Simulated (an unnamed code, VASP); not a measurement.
**WS2 (2H-WS2 bilayer, 2H (AA')): VASP beside the unnamed code**

Wanted: the spread between two codes on one cell, functional and k mesh. Of the first pair: The structure shown is the start of the unnamed-code relaxation below; VASP solves that cell, so the two are compared at the walk's first step.

Calculated with the unnamed code; plane waves, with VASP 6.6.1 beside it; r2SCAN with D4.

## 1. Starting point

The cell holds 6 atoms: 4 S and 2 W. Its edges and angles: a = 3.180 Å, b = 3.180 Å, c = 50.951 Å, α = 90.0°, β = 90.0°, γ = 120.0°. Vacuum lies along c.

Structure file:

```cif
data_structure
_symmetry_space_group_name_H-M 'P 1'
_symmetry_Int_Tables_number 1
_cell_length_a 3.1800
_cell_length_b 3.1800
_cell_length_c 50.9512
_cell_angle_alpha 90.000
_cell_angle_beta 90.000
_cell_angle_gamma 120.000
_cell_volume 446.21
loop_
_atom_site_label
_atom_site_type_symbol
_atom_site_fract_x
_atom_site_fract_y
_atom_site_fract_z
_atom_site_occupancy
S1 S 0.33333 0.66667 0.40235 1
S2 S 0.33333 0.66667 0.47056 1
S3 S 0.00000 0.00000 0.52944 1
S4 S 0.00000 0.00000 0.59765 1
W5 W 0.00000 0.00000 0.43645 1
W6 W 0.33333 0.66667 0.56355 1
```

## 2. The unnamed code: relaxation, r2SCAN with D4

The unnamed code runs on its PAW soft_1 files.

The two programs are compared at the cell with which this relaxation starts, whose forces are those of its first step.

Input file input.yaml:

```yaml
crystal:
  lattice:
    - [3.18, 0.0, 0.0]
    - [-1.59, 2.753960784, 0.0]
    - [0.0, 0.0, 50.9512404664]
  atoms:
    - { symbol: S, position: [0.3333333333, 0.6666666667, 0.4023454544] }
    - { symbol: W, position: [0.0, 0.0, 0.4364527716] }
    - { symbol: S, position: [0.3333333333, 0.6666666667, 0.4705600887] }
    - { symbol: S, position: [0.0, 0.0, 0.5294399113] }
    - { symbol: W, position: [0.3333333333, 0.6666666667, 0.5635472284] }
    - { symbol: S, position: [0.0, 0.0, 0.5976545456] }
  periodic: [true, true, false]
kpoints:
  mp_grid: { grid: [12, 12, 1] }
hamiltonian:
  xc: r2scan
  dispersion: d4
  pseudopotentials: { kind: paw, paw: { folder: soft_1 } }
scf:
  occupations: { method: fermi_dirac, width: 0.05 }
  convergence: { dr2_threshold: 1.0e-09 }
relax:
  f_tol: 0.004
  max_steps: 90
  cell: {}
output:
  write_potential: true
  write_density: true
  volumetric_format: npy
```

Launch:

```sh
dft run input.yaml --threads 4 --pin off --max-ram 6144MiB --backend cpu --events-out ev --progress --plain --runs-dir out
```

Numbers of over 12 decimals in the logs are rounded to 6 here.

What it wrote:

```text
Warning: relax.cell: scf.convergence.dr2_threshold = 1e-9 eV is looser than the 1.50734076334e-10 eV advised for a relaxation that steers and ends on the stress (1e-10 eV for each atom of the cell: 6, times the square of relax.cell.stress_2d_tol = 0.05 N/m over 20.0 Å (the atoms' height at the walk's start and 5 Å past either face), 2.506e-2 GPa, over a crystal's default 0.05). What an SCF threshold leaves in a stress goes as its square root, and in the free energy as the threshold itself, and one threshold admits the most on a small cell: [figures from the program's tests cut] Set scf.convergence.dr2_threshold to 1.50734076334e-10 eV or tighter. [rest of the remark cut]
Engine: dft, aarch64-unknown-linux-gnu
Pseudopotentials: kind: paw
Pseudopotential: S, paw, valence charge 6, recommended cutoff 500 eV (meta_gga), soft_1/S.paw
Pseudopotential: W, paw, valence charge 14, recommended cutoff 500 eV (meta_gga), soft_1/W.paw
Functional definition: r2SCAN
  parameter k0 = 0.174
  parameter k1 = 0.065
  parameter a1 = 4.9479
  exchange = r2scan_x(k0 = k0, k1 = k1, a1 = a1)
  correlation = r2scan_c
Crystal: 6 atoms, lattice volume = 446.210 Å³
Basis set: ecut = 500 eV, 11291 PW (Γ), exchange–correlation on 96×96×1500 points (64 copies of the dense FFT grid, shifted against one another)
Bands: 32, of which v1, the nominal top of the filled ones, is band 26 counted from 1 (25 counted from 0)
Symmetry: 12 space group operations
Space group: P-3m1 (ITA 164), of the structure as read, at distance tolerance 7.6e-5 Å
k-points: 19 of 144
Non-local potential: S, projectors of the file, l = 0: 2, l = 1: 2, l = 2: 1
Non-local potential: W, projectors of the file, l = 0: 3, l = 1: 2, l = 2: 2, l = 3: 1
PAW form: soft (Blöchl's): semilocal exchange-correlation on the pseudo side does not see the compensation charge
PAW frozen core: S, regenerated for the run's functional (the file was generated under x = pbe(κ = 0.804, μ = 0.219515), c = pbe(β = 0.066725))
PAW frozen core: W, regenerated for the run's functional (the file was generated under x = pbe(κ = 0.804, μ = 0.219515), c = pbe(β = 0.066725))
PAW one-centre angular grid: S, 302 points (default); XC on 160 Gauss nodes
PAW one-centre angular grid: W, 590 points (default); XC on 160 Gauss nodes
Initial density: superposition of atomic densities (neutral atoms: chi_scale 0, normalization atom)
Initial wavefunctions: pseudopotential atomic-orbital guess
Functional: x = r2scan, c = r2scan; τ floored in thin density (d = 2e-4 eV/Å³)
SCF iter   1: F=—  HF=-24425.070624 eV  |F-HF|=—  |Δ(HF+E_count)|=         —  Δρ=2.25e-2  dr2=2.67e0  dr2_τ=1.92e-1  ethr=3.10e-3  ⟨swp⟩=14.7  Hψ=4785  notcnv=0
preconditioner: auto → Resta (q_TF=auto, 1.907 Å⁻¹)  ε∞=2.6  [insulator: Δε(μ)=1.259 eV  Ē_g=8.454 eV  σ=0.050 eV  W_gap=1.00  n_scr=30 (ndim 8)  ℏωp=10.5 eV  f_vac=0.728  D(μ)=0.00/eV (n_scr^D=0)  ε∞_Penn≈2.6  vacuum switching on, ρ_ref=5.2e-3 e/Å³]
SCF iter   2: F=—  HF=-24424.870321 eV  |F-HF|=—  |Δ(HF+E_count)|=   2.00e-1  Δρ=1.07e-2  dr2=1.17e0  dr2_τ=1.71e-1  ethr=3.10e-3  ⟨swp⟩=4.2  Hψ=1582  notcnv=0  defer=17
SCF iter   3: F=—  HF=-24424.819549 eV  |F-HF|=—  |Δ(HF+E_count)|=   5.08e-2  Δρ=8.34e-3  dr2=5.10e-1  dr2_τ=3.18e-2  ethr=2.24e-3  ⟨swp⟩=3.8  Hψ=1315  notcnv=0  defer=18
SCF iter   4: F=—  HF=-24424.775596 eV  |F-HF|=—  |Δ(HF+E_count)|=   4.40e-2  Δρ=2.13e-3  dr2=1.19e-2  dr2_τ=6.02e-4  ethr=9.81e-4  ⟨swp⟩=3.7  Hψ=1250  notcnv=0  defer=19
SCF iter   5: F=—  HF=-24424.782584 eV  |F-HF|=—  |Δ(HF+E_count)|=   6.99e-3  Δρ=5.30e-4  dr2=6.30e-3  dr2_τ=3.12e-4  ethr=2.28e-5  ⟨swp⟩=3.8  Hψ=1682  notcnv=0  defer=18
SCF iter   6: F=—  HF=-24424.782232 eV  |F-HF|=—  |Δ(HF+E_count)|=   3.52e-4  Δρ=3.05e-4  dr2=1.16e-3  dr2_τ=8.74e-5  ethr=1.21e-5  ⟨swp⟩=2.7  Hψ=874  notcnv=0  defer=18
SCF iter   7: F=—  HF=-24424.782326 eV  |F-HF|=—  |Δ(HF+E_count)|=   9.37e-5  Δρ=1.35e-4  dr2=8.51e-5  dr2_τ=3.64e-6  ethr=2.22e-6  ⟨swp⟩=3.6  Hψ=1169  notcnv=0  defer=18
SCF iter   8: F=—  HF=-24424.782448 eV  |F-HF|=—  |Δ(HF+E_count)|=   1.23e-4  Δρ=2.60e-5  dr2=7.54e-6  dr2_τ=3.50e-7  ethr=1.64e-7  ⟨swp⟩=3.3  Hψ=1377  notcnv=0  defer=18
SCF iter   9: F=—  HF=-24424.782457 eV  |F-HF|=—  |Δ(HF+E_count)|=   8.64e-6  Δρ=1.47e-5  dr2=9.32e-7  dr2_τ=1.67e-7  ethr=1.45e-8  ⟨swp⟩=3.5  Hψ=1358  notcnv=0  defer=18
[...]
relax step   6: F+E_penalty+E_count = -24425.93990175 eV  Δ(F+E_penalty+E_count) = -8.841e-6 eV  max|allowed force component| = 2.335e-3 eV/Å  Δτ_max = 0.0042 Å  P = -0.010 N/m  Ω = 444.069 Å³  energy of the carried Pulay correction = +9.269e-5 eV  fix = [c, alpha, beta]  reactions: c -0.000 N/m  (9 SCF iters, accepted)
Initial wavefunctions: pseudopotential atomic-orbital guess (no wavefunctions were taken with the density)
iter 1 solved again at ethr=3.69e-7 eV; its pass at ethr=3.10e-3 eV (dr2=1.92e-4 eV) is discarded
SCF iter   1: F=—  HF=-24425.939853 eV  |F-HF|=—  |Δ(HF+E_count)|=         —  Δρ=3.89e-6  dr2=2.30e-8  dr2_τ=5.48e-8  ethr=3.69e-7  ⟨swp⟩=6.6  Hψ=8350  notcnv=0
eigensolver tolerance schedule: the retry pair's looser diagonalisation over-reported the residual by 8351.35 of it (diagonalisation noise at 175.86 of the residual, at the tolerance the schedule requests for it); recorded, not acted on — ethr = c·dr2/N_el stays at c = 1.0e-1
preconditioner: auto → Resta (q_TF=auto, 1.908 Å⁻¹)  ε∞=2.4  [insulator: Δε(μ)=1.539 eV  Ē_g=8.864 eV  σ=0.050 eV  W_gap=1.00  n_scr=30 (ndim 8)  ℏωp=10.6 eV  f_vac=0.742  D(μ)=0.00/eV (n_scr^D=0)  ε∞_Penn≈2.4  vacuum switching on, ρ_ref=5.7e-3 e/Å³]
SCF iter   2: F=—  HF=-24425.939808 eV  |F-HF|=—  |Δ(HF+E_count)|=   4.54e-5  Δρ=1.79e-6  dr2=2.31e-8  dr2_τ=3.14e-9  ethr=4.42e-11  ⟨swp⟩=6.3  Hψ=2635  notcnv=0
SCF iter   3: F=—  HF=-24425.939808 eV  |F-HF|=—  |Δ(HF+E_count)|=   1.56e-9  Δρ=1.16e-6  dr2=2.80e-9  dr2_τ=1.39e-9  ethr=4.42e-11  ⟨swp⟩=2.6  Hψ=890  notcnv=0
SCF iter   4: F=—  HF=-24425.939808 eV  |F-HF|=—  |Δ(HF+E_count)|=   1.35e-9  Δρ=5.09e-7  dr2=1.15e-9  dr2_τ=1.78e-10  ethr=1.92e-12  ⟨swp⟩=18.3  Hψ=6155  notcnv=0
SCF iter   5: F=-24425.939808 eV  HF=-24425.939808 eV  |F-HF|=2.18e-11  |Δ(HF+E_count)|=  4.04e-10  Δρ=1.05e-7  dr2=1.04e-10  dr2_τ=6.87e-12  ethr=1.92e-12  ⟨swp⟩=11.4  Hψ=4472  notcnv=0
SCF 7 converged in 5 iterations: F = -24425.939808 eV  dr2 = 1.04e-10
relax step   7: F+E_penalty+E_count = -24425.93980760 eV  Δ(F+E_penalty+E_count) = +9.415e-5 eV  max|allowed force component| = 2.329e-3 eV/Å  Δτ_max = 0.0000 Å  P = -0.010 N/m  Ω = 444.069 Å³  fix = [c, alpha, beta]  reactions: c -0.000 N/m  stress off target by 1.05e-2 N/m on what of the cell is left free  SCF on the basis re-selected at this cell (its energy is not comparable with the rows above)  (5 SCF iters)
basis re-selected at this cell: Δ(F+E_penalty+E_count) = +9.415e-5 eV, ΔP = -0.000 N/m vs the last step (what re-selecting the basis moved, of the pressure what is left beyond the Pulay correction that the steps carried, after the strain that the cell walked since its last selection, with what the two solves' SCF thresholds leave and, on support functions, any second-order correction that the steps lacked; it is no m [...]
WARN: The output density's exchange-correlation potential varies sharply where the density is thin. Do not read a vacuum level from v_tot or v_xc, or from such a field of the output density. On a cell that repeats whose density bears no net charge and no dipole along the vacuum's axis use v_es (v_loc + v_h of the components); under efield.dipole_correction with no amplitude use v_es + v_field, which holds any externa [...]
SCF converged after 5 iterations
Free energy (F): -24425.939808 eV
Harris-Foulkes:  -24425.939808 eV  (|F-HF|=2.18e-11)
Internal energy: -24425.939808 eV  (E = F + TS)
E sigma→0 (E₀):  -24425.939808 eV
Entropy (-TS):   -0.000000 eV (-0.000 meV/atom)
Fermi energy:    -4.778360 eV
--- Per-component energies (eV) ---
  E_band       = -1289.189900
  E_kinetic    = 1269.886574
  E_local      = -252390.741781  (includes V_loc(G=0)·N_el)
  E_nonlocal   = 87.539148
  E_hartree    = 125471.855372
  E_xc         = -838.154072
  E_vxc        = -864.004636  (∫ρ·V_xc dr)
  E_paw        = -19683.394859  (= ΣΔE_a)
  E_vpaw       = -379.250176  (= ΣTr[D̂ρ^β])
  E_aug_tail   = 0.000132  (compensation charges beyond the density's cutoff)
  E_vtau       = 43.670446  (kinetic-family band-sum trace: ∫τ·v_τ [+ j·A + Jᵃ·Aᵃ] dr)
  E_ewald      = 121659.458064
  E_disp       = -0.773012  (pairwise vdW)
  E_core_change = -1.615374  (= ΣΔE_core)
  E_smearing   = -0.000000  (= −TS)
  E_closure    = 0.000000  (closes the sum)
  Σ components = -24425.939808   (vs F -24425.939808, Δ=0.00e0)
--- Forces (eV/Å), atoms counted from 1 ---
  atom   1  S      0.00000000    -0.00000000     0.00232900
  atom   2  W      0.00000000     0.00000000     0.00017220
  atom   3  S      0.00000000    -0.00000000    -0.00231429
  atom   4  S     -0.00000000     0.00000000     0.00231429
  atom   5  W      0.00000000    -0.00000000    -0.00017220
  atom   6  S     -0.00000000     0.00000000    -0.00232900
  max |Σ_I F_I| component: 2.31e-17 eV/Å
--- 2D stress c σ (N/m, compression-positive) ---
       -0.010472       0.000000      -0.000000
        0.000000      -0.010472       0.000000
       -0.000000       0.000000      -0.000000
  P = ½ c Tr σ = -0.0105 N/m
--- Band table (eV; the first three rows and the last of 19) ---
  k-point 0: bands = [... 22 lower, -7.6676, -7.6637, -6.1238, -5.5114, -2.8209, -2.8209, -2.8134, -2.8134, ... 2 higher]
  k-point 1: bands = [... 22 lower, -7.5718, -7.2432, -6.1584, -5.6620, -2.9387, -2.8991, -2.8986, -2.8428, ... 2 higher]
  k-point 2: bands = [... 22 lower, -7.5938, -7.2066, -6.3605, -6.1451, -3.4357, -3.1494, -3.0553, -2.9619, ... 2 higher]
  k-point 18: bands = [... 22 lower, -8.4215, -8.4215, -5.9802, -5.8992, -3.9726, -3.9726, -2.6238, -2.0847, ... 2 higher]
  the weakly bound empty levels are not read free of the cell's end (no_gap_told)
--- Relaxed structure (6 steps of the walk, 6 accepted, 1 SCFs on fresh bases) ---
  F+E_penalty+E_count = -24425.93980760 eV   max|allowed force component| = 2.329e-3 eV/Å   (the final SCF, on the basis selected at the relaxed cell)
  cell:  # Å, volume = 444.0689 Å³
    - [3.172360, 0, 0]
    - [-1.586180, 2.747344, 0]
    - [0, 0, 50.9512404664]
  atoms:
    - { symbol: S, position: [0.333333, 0.666667, 0.407702] }
    - { symbol: W, position: [1.0371046982592636e-17, -5.088522196306342e-17, 0.438340] }
    - { symbol: S, position: [0.333333, 0.666667, 0.468976] }
    - { symbol: S, position: [1.0191028211200053e-17, -5.0885221963063393e-17, 0.531024] }
    - { symbol: W, position: [0.333333, 0.666667, 0.561660] }
    - { symbol: S, position: [6.0759749909536195e-18, -5.0885221963063393e-17, 0.592298] }
```

It took 94 s on 4 threads of Arm Neoverse V1, shared host; peak memory 1.9 GiB.

(Continued in part 2 of 2.)

[Lines on the potential files, build, host, timing and source positions are cut from VASP's logs without a mark.]

[Logs are printed without paths, hosts, clocks, repeated set-up lines and the standing remarks that a program may print on its own settings, such as how far it seeks lower states.]

[Hosts, paths, dates, database ids (printed as entryN), source tags and the programs' standing remarks are cut or masked in the printed files.]

[VASP runs that did not converge can be left out without a line of their own.]
